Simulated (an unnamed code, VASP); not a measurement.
# Cross-check of HfS2 (1T-HfS2 bilayer, AA) between VASP and the unnamed code

Wanted: the spread between two codes on one cell, functional and k mesh. Of the first pair: The structure shown is the start of the unnamed-code relaxation below; VASP solves that cell, so the two are compared at the walk's first step.

Main program and level: unnamed code; plane waves, with VASP 6.6.1 beside it; RPBE with D3(BJ).

## Step 1: The structure

The cell holds 6 atoms: 4 S and 2 Hf. Cell: a = 3.640 Å, b = 3.640 Å, c = 42.649 Å, α = 90.0°, β = 90.0°, γ = 120.0°. Vacuum lies along c. The height across the vacuum is the one that the program set for its solve, not the one typed.

## Step 2: unnamed code: relaxation, RPBE with D3(BJ)

The unnamed code runs on its default PAW (the set named soft_2) files.

The two programs are compared at the cell with which this relaxation starts, whose forces are those of its first step.

input.yaml

```yaml
crystal:
  lattice:
    - [3.64, 0.0, 0.0]
    - [-1.82, 3.1523324698, 0.0]
    - [0.0, 0.0, 27.4243183815]
  atoms:
    - { symbol: S, position: [0.6666666667, 0.3333333333, 0.3281758866] }
    - { symbol: Hf, position: [0.0, 0.0, 0.3867399528] }
    - { symbol: S, position: [0.3333333333, 0.6666666667, 0.4453040189] }
    - { symbol: S, position: [0.6666666667, 0.3333333333, 0.5546959811] }
    - { symbol: Hf, position: [0.0, 0.0, 0.6132600472] }
    - { symbol: S, position: [0.3333333333, 0.6666666667, 0.6718241134] }
  periodic: [true, true, false]
kpoints:
  mp_grid: { grid: [12, 12, 1] }
hamiltonian:
  xc: rpbe
  dispersion: d3bj
scf:
  occupations: { method: fermi_dirac, width: 0.05 }
  convergence: { dr2_threshold: 1.0e-09 }
relax:
  f_tol: 0.004
  max_steps: 90
  cell: {}
output:
  write_potential: true
  write_density: true
  volumetric_format: npy
```

Command:

```
> dft run input.yaml --threads 4 --pin off --max-ram 6144MiB --backend cpu --events-out ev --progress --plain --runs-dir out
```

Numbers of over 12 decimals in the logs are rounded to 6 here.

Output:

```text
Warning: crystal.periodic: the lattice vector that does not repeat stood 0.000° off the slab's normal, 27.424 Å along it as the deck builds it. The run solves the slab on a vector along the normal, 42.649 Å long, with every atom where it was (on the deck's vector they left 18.00 Å outside them, and the widest stretch free of ions among them is 3.00 Å). A fractional position that the run reports is one of the run's ce [...]
Warning: relax.cell: scf.convergence.dr2_threshold = 1e-9 eV is looser than the 1.59022901952e-10 eV advised for a relaxation that steers and ends on the stress (1e-10 eV for each atom of the cell: 6, times the square of relax.cell.stress_2d_tol = 0.05 N/m over 19.4 Å (the atoms' height at the walk's start and 5 Å past either face), 2.574e-2 GPa, over a crystal's default 0.05). What an SCF threshold leaves in a stress goes as its square root, and in the free energy as the threshold itself, and one threshold admits the most on a small cell: [figures from the program's tests cut] Set scf.convergence.dr2_threshold to 1.59022901952e-10 eV or tighter. [rest of the remark cut]
crystal.periodic: the lattice vector that does not repeat stood 0.000° off the slab's normal, 27.424 Å along it as the deck builds it. The run solves the slab on a vector along the normal, 42.649 Å long, with every atom where it was (on the deck's vector they left 18.00 Å outside them, and the widest stretch free of ions among them is 3.00 Å). A fractional position that the run reports is one of the run's cell, which [...]
Engine: dft, aarch64-unknown-linux-gnu
Pseudopotentials: kind: paw
Pseudopotential: S, paw, valence charge 6, recommended cutoff 420 eV (normal), S.paw
Pseudopotential: Hf, paw, valence charge 26, recommended cutoff 420 eV (normal), Hf.paw
Functional definition: RPBE
  parameter kappa = 0.804
  parameter beta = 0.066725
  exchange = rpbe_x(kappa = kappa, mu = beta*pi^2/3)
  correlation = pbe_c(beta = beta)
Crystal: 6 atoms, lattice volume = 489.371 Å³
Basis set: ecut = 420 eV, 9419 PW (Γ), exchange–correlation on 50×50×576 points (8 copies of the dense FFT grid, shifted against one another)
[...]
preconditioner: auto → Resta (q_TF=auto, 2.040 Å⁻¹)  ε∞=2.3  [insulator: Δε(μ)=0.499 eV  Ē_g=11.946 eV  σ=0.050 eV  W_gap=0.99  n_scr=26 (ndim 8)  ℏωp=13.8 eV  f_vac=0.727  D(μ)=0.01/eV (n_scr^D=0)  ε∞_Penn≈2.3  vacuum switching on, ρ_ref=1.0e-2 e/Å³]
SCF iter   2: F=—  HF=-35108.915947 eV  |F-HF|=—  |Δ(HF+E_count)|=   6.50e-5  Δρ=2.12e-4  dr2=4.74e-4  ethr=1.10e-6  ⟨swp⟩=3.1  Hψ=1488  notcnv=0
SCF iter   3: F=—  HF=-35108.915928 eV  |F-HF|=—  |Δ(HF+E_count)|=   1.87e-5  Δρ=1.70e-4  dr2=2.77e-4  ethr=6.24e-7  ⟨swp⟩=3.1  Hψ=1407  notcnv=0
SCF iter   4: F=—  HF=-35108.915913 eV  |F-HF|=—  |Δ(HF+E_count)|=   1.54e-5  Δρ=4.01e-5  dr2=7.84e-6  ethr=3.65e-7  ⟨swp⟩=2.6  Hψ=1192  notcnv=0
SCF iter   5: F=—  HF=-35108.915852 eV  |F-HF|=—  |Δ(HF+E_count)|=   6.07e-5  Δρ=2.14e-5  dr2=1.14e-6  ethr=1.03e-8  ⟨swp⟩=3.4  Hψ=2077  notcnv=0
SCF iter   6: F=—  HF=-35108.916011 eV  |F-HF|=—  |Δ(HF+E_count)|=   1.58e-4  Δρ=4.83e-6  dr2=8.43e-8  ethr=1.50e-9  ⟨swp⟩=3.1  Hψ=1907  notcnv=0
SCF iter   7: F=—  HF=-35108.916011 eV  |F-HF|=—  |Δ(HF+E_count)|=   1.83e-9  Δρ=1.90e-6  dr2=1.07e-8  ethr=1.11e-10  ⟨swp⟩=3.2  Hψ=2116  notcnv=0
SCF iter   8: F=—  HF=-35108.916011 eV  |F-HF|=—  |Δ(HF+E_count)|=   6.24e-9  Δρ=1.10e-6  dr2=3.60e-9  ethr=1.41e-11  ⟨swp⟩=3.0  Hψ=2122  notcnv=0
SCF iter   9: F=-35108.916011 eV  HF=-35108.916011 eV  |F-HF|=1.38e-10  |Δ(HF+E_count)|=   1.02e-9  Δρ=1.68e-7  dr2=1.04e-10  ethr=1.32e-12  ⟨swp⟩=10.6  Hψ=8303  notcnv=0
SCF 8 converged in 9 iterations: F = -35108.916011 eV  dr2 = 1.04e-10
relax step   8: F+E_penalty+E_count = -35108.91601058 eV  Δ(F+E_penalty+E_count) = -2.139e-4 eV  max|allowed force component| = 2.133e-3 eV/Å  Δτ_max = 0.0105 Å  P = -0.002 N/m  Ω = 434.999 Å³  energy of the carried Pulay correction = +2.370e-3 eV  fix = [c, alpha, beta]  reactions: c -0.000 N/m  (9 SCF iters, accepted)
Basis set: ecut = 420 eV, 8495 PW (Γ), exchange–correlation on 48×48×576 points (8 copies of the dense FFT grid, shifted against one another)
Initial wavefunctions: pseudopotential atomic-orbital guess (no wavefunctions were taken with the density)
iter 1 solved again at ethr=3.68e-7 eV; its pass at ethr=3.10e-3 eV (dr2=2.80e-4 eV) is discarded
SCF iter   1: F=—  HF=-35108.913906 eV  |F-HF|=—  |Δ(HF+E_count)|=         —  Δρ=4.95e-5  dr2=1.36e-6  ethr=3.68e-7  ⟨swp⟩=5.9  Hψ=9895  notcnv=0
preconditioner: auto → Resta (q_TF=auto, 2.040 Å⁻¹)  ε∞=2.3  [insulator: Δε(μ)=0.501 eV  Ē_g=11.943 eV  σ=0.050 eV  W_gap=0.99  n_scr=26 (ndim 8)  ℏωp=13.8 eV  f_vac=0.726  D(μ)=0.01/eV (n_scr^D=0)  ε∞_Penn≈2.3  vacuum switching on, ρ_ref=1.0e-2 e/Å³]
SCF iter   2: F=—  HF=-35108.913643 eV  |F-HF|=—  |Δ(HF+E_count)|=   2.62e-4  Δρ=4.00e-5  dr2=3.74e-6  ethr=1.79e-9  ⟨swp⟩=4.2  Hψ=2804  notcnv=0
SCF iter   3: F=—  HF=-35108.913643 eV  |F-HF|=—  |Δ(HF+E_count)|=   1.86e-7  Δρ=1.81e-5  dr2=5.23e-7  ethr=1.79e-9  ⟨swp⟩=2.7  Hψ=1700  notcnv=0
SCF iter   4: F=—  HF=-35108.913644 eV  |F-HF|=—  |Δ(HF+E_count)|=   4.00e-7  Δρ=8.02e-6  dr2=2.05e-7  ethr=6.88e-10  ⟨swp⟩=3.5  Hψ=2005  notcnv=0
SCF iter   5: F=—  HF=-35108.913644 eV  |F-HF|=—  |Δ(HF+E_count)|=   6.02e-8  Δρ=2.29e-6  dr2=8.28e-9  ethr=2.70e-10  ⟨swp⟩=3.3  Hψ=1874  notcnv=0
SCF iter   6: F=—  HF=-35108.913644 eV  |F-HF|=—  |Δ(HF+E_count)|=   1.25e-8  Δρ=8.00e-7  dr2=1.47e-8  ethr=1.09e-11  ⟨swp⟩=3.5  Hψ=2031  notcnv=0
SCF iter   7: F=-35108.913644 eV  HF=-35108.913644 eV  |F-HF|=4.44e-10  |Δ(HF+E_count)|=  9.39e-10  Δρ=2.25e-7  dr2=9.10e-11  ethr=1.32e-12  ⟨swp⟩=14.2  Hψ=8145  notcnv=0
SCF 9 converged in 7 iterations: F = -35108.913644 eV  dr2 = 9.10e-11
relax step   9: F+E_penalty+E_count = -35108.91364357 eV  Δ(F+E_penalty+E_count) = +2.367e-3 eV  max|allowed force component| = 2.613e-3 eV/Å  Δτ_max = 0.0000 Å  P = -0.004 N/m  Ω = 434.999 Å³  fix = [c, alpha, beta]  reactions: c -0.000 N/m  stress off target by 3.71e-3 N/m on what of the cell is left free  SCF on the basis re-selected at this cell (its energy is not comparable with the rows above)  (7 SCF iters)
basis re-selected at this cell: Δ(F+E_penalty+E_count) = +2.367e-3 eV, ΔP = -0.002 N/m vs the last step (what re-selecting the basis moved, of the pressure what is left beyond the Pulay correction that the steps carried, after the strain that the cell walked since its last selection, with what the two solves' SCF thresholds leave and, on support functions, any second-order correction that the steps lacked; it is no measure of the basis error at this ecutwfc). The dense FFT grid was sized anew with the basis: this SCF ran on 24×24×288 points, the steps before it on 25×25×288, so part of this shift can come from that change (see relax.cell in the input reference). [rest of the remark cut]
SCF converged after 7 iterations
Free energy (F): -35108.913644 eV
Harris-Foulkes:  -35108.913644 eV  (|F-HF|=4.44e-10)
Internal energy: -35108.913455 eV  (E = F + TS)
E sigma→0 (E₀):  -35108.913550 eV
Entropy (-TS):   -0.000188 eV (-0.031 meV/atom)
Fermi energy:    -5.579234 eV
--- Per-component energies (eV) ---
  E_band       = -1554.922538
  E_kinetic    = 1284.191460
  E_local      = -393031.598714  (includes V_loc(G=0)·N_el)
  E_nonlocal   = -2376.885524
  E_hartree    = 195314.874742
  E_xc         = -995.469869
  E_vxc        = -888.644920  (∫ρ·V_xc dr)
  E_paw        = -16294.543370  (= ΣΔE_a)
  E_vpaw       = 2828.266174  (= ΣTr[D̂ρ^β])
  E_aug_tail   = 0.000004  (compensation charges beyond the density's cutoff)
  E_ewald      = 181001.946616
  E_disp       = -10.910575  (pairwise vdW)
  E_core_change = -0.518227  (= ΣΔE_core)
  E_smearing   = -0.000188  (= −TS)
  E_closure    = -0.000000  (closes the sum)
  Σ components = -35108.913644   (vs F -35108.913644, Δ=0.00e0)
--- Forces (eV/Å), atoms counted from 1 ---
  atom   1  S      0.00000000     0.00000000    -0.00261265
  atom   2  Hf     0.00000000    -0.00000000    -0.00141860
  atom   3  S      0.00000000    -0.00000000     0.00233567
  atom   4  S      0.00000000     0.00000000    -0.00233567
  atom   5  Hf     0.00000000     0.00000000     0.00141860
  atom   6  S      0.00000000    -0.00000000     0.00261265
  max |Σ_I F_I| component: 1.85e-17 eV/Å
--- 2D stress c σ (N/m, compression-positive) ---
       -0.003715       0.000000       0.000000
        0.000000      -0.003715       0.000000
        0.000000       0.000000       0.000000
  P = ½ c Tr σ = -0.0037 N/m
--- Band table (eV; the first three rows and the last of 19) ---
  k-point 0: bands = ["-67.6799", "-67.6799", "-36.4389", "-36.4379", "-36.2629", "-36.2629", "-36.2629", "-36.2629", "-19.8585", "-19.3295", "-18.4295", "-18.0409", "-17.6042", "-17.6033", "-17.5890", "-17.5890", "-17.5889", "-17.5889", "-17.5648", "-17.5648", "-17.5647", "-17.5647", "-17.5595", "-17.5595", "-17.4699", "-17.2621", "-11.4875", "-10.2768", "-8.6826", "-8.6826", "-8.5921", "-8.5921", "-7.9599", "-6.3735", "-6.0594", "-6.0594", "-5.8087", "-5.8087", "-3.9064", "-3.9064", "-3.8313", "-3.8313", "-3.6352", "-3.2089", "-0.6512", "-0.6512"]
  k-point 1: bands = ["-67.6789", "-67.6789", "-36.4339", "-36.4329", "-36.2872", "-36.2871", "-36.2682", "-36.2682", "-19.7645", "-19.2333", "-18.4078", "-18.0364", "-17.6029", "-17.6020", "-17.5876", "-17.5875", "-17.5868", "-17.5859", "-17.5663", "-17.5661", "-17.5651", "-17.5650", "-17.5621", "-17.5621", "-17.4692", "-17.2735", "-11.3806", "-10.2015", "-9.0498", "-8.8123", "-8.6502", "-8.5403", "-7.5329", "-6.7761", "-6.4026", "-6.3171", "-6.2395", "-6.0341", "-3.9353", "-3.8717", "-3.6108", "-3.5347", "-3.4364", "-2.9742", "-0.9292", "-0.6862"]
  k-point 2: bands = ["-67.6761", "-67.6761", "-36.4202", "-36.4194", "-36.3527", "-36.3527", "-36.2828", "-36.2827", "-19.5014", "-18.9676", "-18.3440", "-18.0233", "-17.5993", "-17.5986", "-17.5836", "-17.5835", "-17.5791", "-17.5739", "-17.5700", "-17.5700", "-17.5697", "-17.5694", "-17.5650", "-17.5649", "-17.4681", "-17.3056", "-11.0986", "-10.0407", "-9.5797", "-9.0265", "-8.5873", "-8.4245", "-7.9364", "-7.5941", "-7.0917", "-6.7616", "-6.4522", "-6.3276", "-4.2305", "-4.1767", "-3.0129", "-2.9988", "-2.9752", "-2.5588", "-0.8772", "-0.7213"]
  k-point 18: bands = ["-67.6630", "-67.6630", "-36.5057", "-36.5057", "-36.5046", "-36.5046", "-36.3538", "-36.3534", "-18.0547", "-18.0547", "-17.8885", "-17.8885", "-17.6031", "-17.6030", "-17.5822", "-17.5821", "-17.5776", "-17.5776", "-17.5773", "-17.5773", "-17.5641", "-17.5640", "-17.3921", "-17.3921", "-17.3051", "-17.3051", "-10.5068", "-10.4175", "-10.4175", "-9.9195", "-9.8600", "-9.8600", "-8.5548", "-8.3765", "-8.3765", "-8.1099", "-8.1099", "-7.8483", "-2.8043", "-2.6502", "-2.6268", "-2.6268", "-2.1497", "-2.1497", "0.1435", "0.1435"]
  the weakly bound empty levels are not read free of the cell's end (no_gap_told)
--- Relaxed structure (8 steps of the walk, 7 accepted, 1 SCFs on fresh bases) ---
  F+E_penalty+E_count = -35108.91364357 eV   max|allowed force component| = 2.613e-3 eV/Å   (the final SCF, on the basis selected at the relaxed cell)
  cell:  # Å, volume = 434.9988 Å³
    - [3.431833, 0.0, 0.0]
    - [-1.715916, 2.972054, 0.0]
    - [0.0, 0.0, 42.648637]
  atoms:
    - { symbol: S, position: [0.666667, 0.333333, 0.223691] }
    - { symbol: Hf, position: [0, 0, 0.258941] }
    - { symbol: S, position: [0.333333, 0.666667, 0.294037] }
    - { symbol: S, position: [0.666667, 0.333333, 0.348993] }
    - { symbol: Hf, position: [0, 0, 0.384088] }
    - { symbol: S, position: [0.333333, 0.666667, 0.419338] }
```

It took 3 min on 4 threads of Arm Neoverse N1, shared host.

In the SCF lines HF is the Harris–Foulkes energy and dr2 the Hartree energy of the density residual, in eV; the loop may stop once dr2 is under the threshold and the program's other checks hold. Hψ counts applications of the Hamiltonian.

[end of part 1 of 2]

[Lines on the potential files, build, host, timing and source positions are cut from VASP's logs without a mark.]

[Logs are printed without paths, hosts, clocks, repeated set-up lines and the standing remarks that a program may print on its own settings, such as how far it seeks lower states.]

[Hosts, paths, dates, database ids (printed as entryN), source tags and the programs' standing remarks are cut or masked in the printed files.]

[VASP runs that did not converge can be left out without a line of their own.]
